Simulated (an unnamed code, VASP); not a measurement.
# AlN: VASP beside the unnamed code, part 2 of 2

Wanted: the spread between two codes on one cell, functional and k mesh. Of the first pair: The structure shown is the start of the unnamed-code relaxation below; VASP solves that cell, so the two are compared at the walk's first step.

VASP 6.6.1 and the unnamed code.

So far: The structure; the unnamed code: relaxation, LDA; VASP: single point, LDA, start cell, pair 1.

### Step 3. VASP: single point, LDA, start cell, pair 1 (continued)

Level of this step: LDA; plane waves and PAW (Al, N) (VASP).

Numbers of over 12 decimals in the logs are rounded to 6 here.

Parts of OUTCAR (step 3):

```text
ion  position               nearest neighbor table
   1  0.333  0.667  0.000-   4 1.90   4 1.90   4 1.90   3 1.92   2 3.09   2 3.09   2 3.09   2 3.09
                             2 3.09   2 3.09
   2  0.667  0.333  0.500-   3 1.90   3 1.90   3 1.90   4 1.92   1 3.09   1 3.09   1 3.09   1 3.09
                             1 3.09   1 3.09
   3  0.333  0.667  0.382-   2 1.90   2 1.90   2 1.90   1 1.92
   4  0.667  0.333  0.882-   1 1.90   1 1.90   1 1.90   2 1.92

  LATTYP: Found a hexagonal cell.
 ALAT       =     3.1300000000
 C/A-ratio  =     1.6038338658

 Subroutine GETGRP returns: Found 12 space group operations
 (whereof  6 operations were pure point group operations)

The static configuration has the point symmetry C_3v.
 The point group associated with its full space group is C_6v.

 Found     40 irreducible k-points:

   k-points           NKPTS =     40   k-points in BZ     NKDIM =     40   number of bands    NBANDS=     14

   dimension x,y,z NGX =    24 NGY =   24 NGZ =   40
   dimension x,y,z NGXF=    48 NGYF=   48 NGZF=   80

   ENCUT  =  520.0 eV  38.22 Ry    6.18 a.u.   5.82  5.82  9.33*2*pi/ulx,y,z

   NELECT =      16.0000    total number of electrons

 k-points in reciprocal lattice and weights: Automatic mesh
   0.00000000  0.00000000  0.00000000       0.003
   0.12500000  0.00000000  0.00000000       0.016
   0.25000000  0.00000000  0.00000000       0.016
   0.37500000 -0.00000000  0.00000000       0.016
   0.50000000  0.00000000  0.00000000       0.008
   0.12500000  0.12500000  0.00000000       0.016
   0.25000000  0.12500000  0.00000000       0.031
   0.37500000  0.12500000  0.00000000       0.031
   0.25000000  0.25000000  0.00000000       0.016
[...]
0.25000000  0.25000000  0.50000000       0.016
   0.37500000  0.25000000  0.50000000       0.016

 average (electrostatic) potential at core
       1 -70.2135       2 -70.2135       3 -60.1218       4 -60.1218

 E-fermi :   7.7319

 k-point     1 :       0.0000    0.0000    0.0000
  band No.  band energies     occupation
    ...
      4       4.8473      2.00000
      5       4.8474      2.00000
      6       5.4933      2.00000
      7       5.4933      2.00000
      8       5.7035      2.00000
      9       9.7603      0.00000
     10      12.0957      0.00000
     11      16.0180      0.00000
     12      16.5237      0.00000
     13      16.5237      0.00000
    ...

 k-point     2 :       0.1250    0.0000    0.0000
  band No.  band energies     occupation
    ...
      4       3.9780      2.00000
      5       4.6057      2.00000
      6       4.6736      2.00000
      7       5.4534      2.00000
      8       5.6123      2.00000
      9      10.5761      0.00000
     10      12.8215      0.00000
     11      15.2283      0.00000
     12      15.4900      0.00000
     13      17.0661      0.00000
    ...

 k-point     3 :       0.2500    0.0000    0.0000
  band No.  band energies     occupation
    ...
      4       2.2633      2.00000
      5       3.2506      2.00000
      6       4.1430      2.00000
      7       5.2668      2.00000
      8       5.2858      2.00000
      9      11.6956      0.00000
     10      13.0637      0.00000
     11      13.5615      0.00000
     12      15.4159      0.00000
     13      17.0178      0.00000
    ...

  Total       -2.0155268     -2.0155275     -2.0840505      0.0000000     -0.0000000      0.0000000
  in kB      -75.8186512    -75.8186784    -78.3963289      0.0000000     -0.0000000      0.0000000
  external PRESSURE =     -76.6778862 kB  Pullay stress =       0.0000000 kB

  energy-cutoff  :      520.00
  volume of cell :       42.59
      direct lattice vectors                 reciprocal lattice vectors
     3.130000000  0.000000000  0.000000000     0.319488818  0.184456922  0.000000000
    -1.565000000  2.710660000  0.000000000     0.000000000  0.368913844  0.000000000
     0.000000000  0.000000000  5.020000000     0.000000000  0.000000000  0.199203187

 POSITION                                       TOTAL-FORCE (eV/Angst)
 -----------------------------------------------------------------------------------
      0.00000      1.80711      0.00000        -0.000000      0.000000      0.039102
      1.56500      0.90355      2.51000         0.000000     -0.000000      0.039102
      0.00000      1.80711      1.91764        -0.000000      0.000000     -0.039102
      1.56500      0.90355      4.42764         0.000000      0.000000     -0.039102
 -----------------------------------------------------------------------------------
    total drift:                               -0.000000      0.000470      0.000671

  FREE ENERGIE OF THE ION-ELECTRON SYSTEM (eV)
  ---------------------------------------------------
  free  energy   TOTEN  =       -32.8021485299 eV

  energy  without entropy=      -32.8021485299  energy(sigma->0) =      -32.80214853

 total charge
# of ion       s       p       d       tot
------------------------------------------
    1        0.372   0.441   0.000   0.813
    2        0.372   0.441   0.000   0.813
    3        1.208   2.594   0.000   3.803
    4        1.208   2.594   0.000   3.803
--------------------------------------------------
tot          3.161   6.070   0.000   9.231

[... 3 further parts left out ...]
```

The run ends at a pressure of -7.67 GPa, with forces up to 0.039 eV/Å.

### Step 4. Differences

Known differences besides the potentials themselves: the two LDA forms differ slightly; fixed occupations in the unnamed code, narrow Gaussian smearing in VASP; the cutoff is 420 eV in the unnamed code and 520 eV in VASP; VASP's log shows a relativistic correction to its local exchange, the unnamed code's none. Total energies have different zeros and are not compared.

Forces (eV/Å; atoms numbered as in POSCAR):

```csv
atom,"unnamed code x, y, z","VASP x, y, z"
Al1,"0.000, 0.000, 0.038","0.000, 0.000, 0.039"
Al2,"0.000, 0.000, 0.038","0.000, 0.000, 0.039"
N3,"0.000, 0.000, -0.038","0.000, 0.000, -0.039"
N4,"0.000, 0.000, -0.038","0.000, 0.000, -0.039"
```

The forces differ by 0.4 meV/Å r.m.s., which is 1.9 % of the r.m.s. force of 0.023 eV/Å (both taken over all components).

### Step 5. The unnamed code: relaxation, LDA

This run makes the geometry at which the two programs are then compared. The cell compared in this pair holds 41.59 Å³, against 42.59 Å³ for the pair before.

The structure compared here is the end of the unnamed-code relaxation.

This is the run of step 2 again, met here at its other cell.

### Step 6. VASP: single point, LDA, cell relaxed in part, pair 2

The same cell, functional (in two slightly different forms) and mesh now go to VASP, with its own data sets.

Contents of INCAR:

```
SYSTEM = AlN
PREC = Accurate
ENCUT = 600
EDIFF = 1E-06
NELM = 120
ISMEAR = 0
SIGMA = 0.01
LREAL = .FALSE.
ALGO = Normal
GGA = CA
NBANDS = 14
LORBIT = 11
LWAVE = .FALSE.
LCHARG = .FALSE.
ISIF = 2
LASPH = .TRUE.
GGA_COMPAT = .FALSE.
EFERMI = MIDGAP
```

Contents of POSCAR:

```
AlN
1.0
    3.1300000000      0.0000000000      0.0000000000
   -1.5650000000      2.7106595138      0.0000000000
    0.0000000000      0.0000000000      4.9016513805
Al N
2 2
Direct
    0.3333333333      0.6666666667      0.9979954392
    0.6666666667      0.3333333333      0.4979954392
    0.3333333333      0.6666666667      0.3840045608
    0.6666666667      0.3333333333      0.8840045608
```

Contents of KPOINTS:

```
Automatic mesh
0
Gamma
8 8 6
0 0 0
```

Potentials, in the order of the species: Al and N (LDA family, release 64).

Started as:

```
mpirun -np 1 vasp_std
```

Log:

```text
[... set-up lines as in an earlier step ...]
 entering main loop
       N       E                     dE             d eps       ncg     rms          rms(c)
DAV:   1     0.490672835192E+02    0.49067E+02   -0.81205E+03  1120   0.115E+03
DAV:   2    -0.339999569759E+02   -0.83067E+02   -0.75403E+02  1592   0.204E+02
DAV:   3    -0.378605021197E+02   -0.38605E+01   -0.38391E+01  1516   0.455E+01
DAV:   4    -0.378846629380E+02   -0.24161E-01   -0.24158E-01  1264   0.438E+00
[...]
DAV:  10    -0.328247518427E+02   -0.17856E-03   -0.85739E-04  1252   0.201E-01    0.108E-01
DAV:  11    -0.328246983022E+02    0.53541E-04   -0.11525E-04  1450   0.849E-02    0.206E-02
DAV:  12    -0.328246978777E+02    0.42450E-06   -0.21112E-06  1282   0.121E-02
   1 F= -.32824698E+02 E0= -.32824698E+02  d E =0.000000E+00
```

From OUTCAR (step 6):

```text
  Total       -1.4376155     -1.4376155      0.1292552      0.0000000     -0.0000000      0.0000000
  in kB      -55.3849294    -55.3849294      4.9796268      0.0000000     -0.0000000      0.0000000
  external PRESSURE =     -35.2634107 kB  Pullay stress =       0.0000000 kB

 POSITION                                       TOTAL-FORCE (eV/Angst)
 -----------------------------------------------------------------------------------
     -0.00000      1.80711      4.89183        -0.000000     -0.000000     -0.006971
      1.56500      0.90355      2.44100        -0.000000      0.000000     -0.006971
     -0.00000      1.80711      1.88226         0.000000     -0.000000      0.006971
      1.56500      0.90355      4.33308        -0.000000      0.000000      0.006971
 -----------------------------------------------------------------------------------
    total drift:                               -0.000000      0.000000      0.001414

  FREE ENERGIE OF THE ION-ELECTRON SYSTEM (eV)
  ---------------------------------------------------
  free  energy   TOTEN  =       -32.8246978777 eV

  energy  without entropy=      -32.8246978777  energy(sigma->0) =      -32.82469788

[... 1 part as in an earlier step ...]

[... 2 further parts left out ...]
[key lines of the parts left out:]
E-fermi :   8.1432
```

The run ends at a pressure of -3.53 GPa, with forces up to 0.0070 eV/Å.

### Step 7. Side by side

What differs besides the data sets and the points named for the pairs above, as far as they apply: the cutoff is 420 eV in the unnamed code and 600 eV in VASP; the unnamed code's pressure holds a Pulay correction, VASP's none. Total energies have different zeros and are not compared.

The two programs side by side:

```csv
quantity,unnamed code,VASP,difference
pressure (GPa),-3.98,-3.53,-0.45
gap on the k mesh (eV),4.136,4.142,-0.006
```

The largest component of a force difference here is 5 meV/Å. A gap on the mesh is an upper bound, since the band edges may lie between its points.

### Step 8. Results

- r.m.s. force difference (single point, LDA, start cell, pair 1): 0.42 meV/Å
- difference in gap on the k mesh (single point, LDA, cell relaxed in part, pair 2): -0.0061 eV

What this shows: The difference in gap on the k mesh is -0.0061 eV (single point, LDA, cell relaxed in part, pair 2), within the 0.08 eV picked in this series as the mark of a large difference. Such differences can come from data sets, numerical settings and the points named under the comparisons, not from the functional's error against experiment.

[Lines on the potential files, build, host, timing and source positions are cut from VASP's logs without a mark.]

[Logs are printed without paths, hosts, clocks, repeated set-up lines and the standing remarks that a program may print on its own settings, such as how far it seeks lower states.]

[Hosts, paths, dates, database ids (printed as entryN), source tags and the programs' standing remarks are cut or masked in the printed files.]

[VASP runs that did not converge can be left out without a line of their own.]
